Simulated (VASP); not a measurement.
Consider the following.

```
CELL_PARAMETERS angstrom
      0.00000     2.84499     2.84499
      2.84499     0.00000     2.84499
      2.84499     2.84499     0.00000
ATOMIC_POSITIONS crystal
  Eu 0.00000 0.00000 0.00000
  S  0.50000 0.50000 0.50000
```

Calculation: PBE GGA with D4 dispersion, VASP's PBE PAW potentials (set 64) (plane waves; VASP). Settings: 520 eV cut-off, 8×8×8 Γ-centred mesh, Gaussian smearing of 0.050 eV, potentials Eu_2 S.

The 4f electrons are frozen in the core of the lanthanide potential, so 4f levels, which can set the real gap, and their magnetism are missing.

Give the stress tensor in GPa (positive for a compressed cell).

```
4.40  0.00  0.00
0.00  4.40  0.00
0.00  0.00  4.40
```
The pressure is its mean diagonal, 4.40 GPa.

The compound is EuS in the rock salt structure. This cell is one point of a volume scan, at 0.94 of the reference volume.
